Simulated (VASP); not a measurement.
**linear Pd chain, spacing 3.025 A: fixed spin moments**

Aim: the energy of linear Pd chain, spacing 3.025 A as a function of its total moment.

Main program and level: VASP 6.6.1; PBE, spin-polarised from a ferromagnetic start; plane waves and PAW (Pd), in the first sound run; inputs show where later runs differ.

Most raw output is cut from this account.

## (1) Set-up

The cell holds 1 atom: 1 Pd. Its edges and angles: a = 12.000 Å, b = 12.000 Å, c = 3.025 Å, α = 90.0°, β = 90.0°, γ = 90.0°. model lattice. Vacuum lies along a and b. The structure's axis is c.

## (2) Free moment

The unconstrained run gives the moment and the energy to count from.

File INCAR:

```
SYSTEM = Pd
PREC = Normal
ENCUT = 350
EDIFF = 1E-06
NELM = 150
ISMEAR = 0
SIGMA = 0.05
LREAL = .FALSE.
ALGO = Normal
GGA = PE
NBANDS = 11
ISPIN = 2
MAGMOM = 1
LASPH = .TRUE.
LMAXMIX = 4
LORBIT = 11
LWAVE = .FALSE.
LCHARG = .FALSE.
KPAR = 2
AMIX = 0.2
BMIX = 1E-04
AMIX_MAG = 0.8
BMIX_MAG = 1E-04
NEDOS = 1500
```

File POSCAR:

```
Pd
1.0
   12.0000000000      0.0000000000      0.0000000000
    0.0000000000     12.0000000000      0.0000000000
    0.0000000000      0.0000000000      3.0250000000
Pd
1
Direct
    0.5000000000      0.5000000000      0.0000000000
```

File KPOINTS:

```
Automatic mesh
0
Gamma
1 1 20
0 0 0
```

Potentials, in the order of the species: Pd (PBE family, release 64).

Command:

```bash
$ mpirun -np 2 vasp_std
```

Run time: 13 s. Hardware: 2 MPI ranks of Intel Xeon 6975P-C (Granite Rapids), shared host; peak memory 0.49 GiB.

Numbers from this step:

```
electronic cycles                                 : 18
electrons                                         : 10
free energy (TOTEN)                               : -2.227 eV
energy at zero smearing                           : -2.224 eV
Fermi energy                                      : -4.268 eV
moment of the cell, from the last line of the log : 0.7019 μB
metallic                                          : yes
DOS at the Fermi level                            : 4.284 states/eV/cell
```

Spin moment in the PAW sphere by atom:

```csv
atom,spin moment in the PAW sphere (μB)
Pd1,0.521
```

The density of states has structure finer than the step of the table below, so its rows give means over 0.5 eV, whole bins alone (the curve runs from -2.81 to 7.94 eV). Peaks (eV: height): total up -0.72: 10.9, -0.56: 10.9, 4.48: 4.03, 6.13: 3.73; total down -1.08: 3.86, -0.39: 9.44, -0.23: 9.50, 0.01: 4.21; Pd s up -0.35: 0.536, 0.09: 0.392, 0.41: 0.391, 0.85: 0.373; Pd s down 0.09: 0.559, 0.29: 0.335, 0.73: 0.349, 1.18: 0.351; Pd p up 3.23: 0.318, 3.43: 0.278, 3.71: 0.420, 6.69: 0.342.

Means over bins of 0.040 eV. Table of density of states by energy, zero at the Fermi level; means over each step; 7 of 8 lines; values in states/eV/cell:

```csv
energy (eV),total up,total down,Pd s up,Pd s down,Pd p up,Pd p down,Pd d up
-2.5,0.125,0,0.0115,0,1.1e-4,0,0.0929
-2.0,0.574,0.365,0.0412,0.0439,0.00498,0.00104,0.443
-1.5,1.22,0.341,0.00537,0.0315,0.00637,0.00497,1.08
-1.0,2.12,2.04,0.00189,0.0121,0.0117,0.0122,1.91
-0.5,6.33,4.31,0.172,0.00104,0.00750,0.0117,5.53
0.0,0.612,3.56,0.169,0.185,0.00697,0.00725,0.183
0.5,0.203,0.463,0.0754,0.155,0.00924,0.00915,0.00436
1.0,0.200,0.297,0.0701,0.104,0.0156,0.0186,6.4e-5
1.5,0.201,0.123,0.0616,0.0378,0.0237,0.0143,0.00161
2.0,0.160,0.0831,0.0396,0.0254,0.0260,0.00984,0.00401
2.5,0.0413,0.201,0.0102,0.0489,0.00669,0.0338,0.00103
3.0,0.546,0.0515,0.0334,0.00793,0.0912,0.0122,0.00713
3.5,1.11,1.05,0,0.0231,0.164,0.151,0.0152
4.0,0.457,0.620,0,0,0.0576,0.0999,0.0136
4.5,1.02,0.794,0.0537,0.00649,0.0474,0.0585,0.0304
5.0,1.26,0.953,0.0428,0.0511,0.0667,0.0468,0.0321
5.5,1.12,1.52,0.0198,0.0601,0.0587,0.0599,0.0229
6.0,1.65,1.35,0.00665,0.00362,0.0600,0.0580,0.0251
6.5,1.19,1.42,0.0322,0.0360,0.0962,0.0998,0.0275
7.0,0.938,0.866,0.00740,0.00245,0.0451,0.0656,0.00598
7.5,0.506,0.792,0.0273,0.0112,0.0426,0.0482,0.0196
```

## (3) Fixed spin moment, fixed moment 0

This step: PBE, zero-moment start; plane waves and PAW (Pd) (VASP 6.6.1).

NUPDOWN fixes the difference of up and down electrons.

INCAR, as its differences from that of step 2:

```diff
@@ -12,3 +12,3 @@
 ISPIN = 2
-MAGMOM = 1
+MAGMOM = 0
 LASPH = .TRUE.
@@ -23,2 +23,2 @@
 BMIX_MAG = 1E-04
-NEDOS = 1500
+NUPDOWN = 0
```

POSCAR is that of step 2.

KPOINTS is that of step 2.

Command:

```bash
$ mpirun -np 2 vasp_std
```

Run time: 17 s. Hardware: 2 MPI ranks; peak memory 0.48 GiB.

Numbers from this step:

- electronic cycles: 17
- free energy (TOTEN): -2.193 eV
- energy at zero smearing: -2.186 eV

The spin moment in the PAW sphere vanishes on all atoms.

Energy at zero smearing: -2.18575 eV.

## (4) Fixed spin moment, fixed moment 0.17

This step: PBE, spin-polarised, total moment fixed; plane waves and PAW (Pd) (VASP 6.6.1).

INCAR, as its differences from that of step 3:

```diff
@@ -12,3 +12,3 @@
 ISPIN = 2
-MAGMOM = 0
+MAGMOM = 0.17
 LASPH = .TRUE.
@@ -23,2 +23,2 @@
 BMIX_MAG = 1E-04
-NUPDOWN = 0
+NUPDOWN = 0.17
```

POSCAR is that of step 3.

KPOINTS is that of step 3.

Command:

```bash
$ mpirun -np 2 vasp_std
```

It took 19 s on 2 MPI ranks; peak memory 0.5 GiB.

Numbers from this step:

```yaml
electronic_cycles: 23
free_energy_toten: -2.204 eV
energy_at_zero_smearing: -2.200 eV
moment_of_the_cell_from_the_last_line_of_the_log: 0.17 μB
```

Spin moment in the PAW sphere by atom:

```csv
atom,spin moment in the PAW sphere (μB)
Pd1,0.0480
```

Energy at zero smearing: -2.20013 eV.

## (5) Fixed spin moment, fixed moment 0.34

INCAR, as its differences from that of step 4:

```diff
@@ -12,3 +12,3 @@
 ISPIN = 2
-MAGMOM = 0.17
+MAGMOM = 0.34
 LASPH = .TRUE.
@@ -23,2 +23,2 @@
 BMIX_MAG = 1E-04
-NUPDOWN = 0.17
+NUPDOWN = 0.34
```

POSCAR is that of step 4.

KPOINTS is that of step 4.

Command:

```bash
$ mpirun -np 2 vasp_std
```

Elapsed: 15 s, on 2 MPI ranks; peak memory 0.48 GiB; 28 s of CPU time.

Spin moment in the PAW sphere by atom:

```csv
atom,spin moment in the PAW sphere (μB)
Pd1,0.183
```

Energy at zero smearing: -2.20429 eV.

## (6) Fixed spin moment, fixed moment 0.51

INCAR, as its differences from that of step 5:

```diff
@@ -12,3 +12,3 @@
 ISPIN = 2
-MAGMOM = 0.34
+MAGMOM = 0.51
 LASPH = .TRUE.
@@ -23,2 +23,2 @@
 BMIX_MAG = 1E-04
-NUPDOWN = 0.34
+NUPDOWN = 0.51
```

POSCAR is that of step 5.

KPOINTS is that of step 5.

Command:

```bash
$ mpirun -np 2 vasp_std
```

It took 32 s on 2 MPI ranks; peak memory 0.52 GiB.

Energy at zero smearing: -2.21367 eV.

## (7) Fixed spin moment, fixed moment 0.69

INCAR, as its differences from that of step 6:

```diff
@@ -12,3 +12,3 @@
 ISPIN = 2
-MAGMOM = 0.51
+MAGMOM = 0.69
 LASPH = .TRUE.
@@ -23,2 +23,2 @@
 BMIX_MAG = 1E-04
-NUPDOWN = 0.51
+NUPDOWN = 0.69
```

POSCAR is that of step 6.

KPOINTS is that of step 6.

Command:

```bash
$ mpirun -np 2 vasp_std
```

Elapsed: 14 s, on 2 MPI ranks; peak memory 0.49 GiB.

Energy at zero smearing: -2.22334 eV.

## (8) Fixed spin moment, fixed moment 0.86

INCAR, as its differences from that of step 7:

```diff
@@ -12,3 +12,3 @@
 ISPIN = 2
-MAGMOM = 0.69
+MAGMOM = 0.86
 LASPH = .TRUE.
@@ -23,2 +23,2 @@
 BMIX_MAG = 1E-04
-NUPDOWN = 0.69
+NUPDOWN = 0.86
```

POSCAR is that of step 7.

KPOINTS is that of step 7.

Command:

```bash
$ mpirun -np 2 vasp_std
```

It took 16 s on 2 MPI ranks; peak memory 0.49 GiB; 31 s of CPU time.

Energy at zero smearing: -2.21619 eV.

## (9) Fixed spin moment, fixed moment 1.03

INCAR, as its differences from that of step 8:

```diff
@@ -12,3 +12,3 @@
 ISPIN = 2
-MAGMOM = 0.86
+MAGMOM = 1.03
 LASPH = .TRUE.
@@ -23,2 +23,2 @@
 BMIX_MAG = 1E-04
-NUPDOWN = 0.86
+NUPDOWN = 1.03
```

POSCAR is that of step 8.

KPOINTS is that of step 8.

Command:

```bash
$ mpirun -np 2 vasp_std
```

The job ended after 13 s (2 MPI ranks; peak memory 0.48 GiB; 25 s of CPU time).

Spin moment in the PAW sphere by atom:

```csv
atom,spin moment in the PAW sphere (μB)
Pd1,0.749
```

Energy at zero smearing: -2.18171 eV.

## (10) Fixed spin moment, fixed moment 1.2

INCAR, as its differences from that of step 9:

```diff
@@ -12,3 +12,3 @@
 ISPIN = 2
-MAGMOM = 1.03
+MAGMOM = 1.2
 LASPH = .TRUE.
@@ -23,2 +23,2 @@
 BMIX_MAG = 1E-04
-NUPDOWN = 1.03
+NUPDOWN = 1.2
```

POSCAR is that of step 9.

KPOINTS is that of step 9.

Command:

```bash
$ mpirun -np 2 vasp_std
```

It took 13 s on 2 MPI ranks; peak memory 0.49 GiB; 25 s of CPU time.

Spin moment in the PAW sphere by atom:

```csv
atom,spin moment in the PAW sphere (μB)
Pd1,0.866
```

Energy at zero smearing: -2.11072 eV.

## (11) Summary

This step: fixed spin moments, PBE; plane waves and PAW (VASP 6.6.1).

No new run; the numbers come from the runs before.

Numbers from this step:

```
free moment     : 0.7018 μB
magnetic energy : 38.10 meV/magnetic atom
```

The energy above the free run by moment of the cell:

```csv
moment of the cell (μB),energy above the free run (meV/magnetic atom)
0.000,38.1
0.170,23.7
0.340,19.6
0.510,10.2
0.690,0.508
0.860,7.66
1.030,42.1
1.200,113
```

## (12) What came out

| Item | Value |
| --- | --- |
| free moment | 0.702 μB |

Left free, the cell holds 0.70 μB. Forcing 1.2 μB costs 113 meV a magnetic atom. Magnetism lowers the energy, by the amount in the table.

[Lines on the potential files, build, host, timing and source positions are cut from VASP's logs without a mark.]

[Logs are printed without paths, hosts, clocks, repeated set-up lines and the standing remarks that a program may print on its own settings, such as how far it seeks lower states.]

[Hosts, paths, dates, database ids (printed as entryN), source tags and the programs' standing remarks are cut or masked in the printed files.]

[Runs that stopped without an error message from VASP are left out.]

[In band tables of VASP the shares of atoms and orbitals are scaled to a sum of 1 inside the atoms' spheres.]
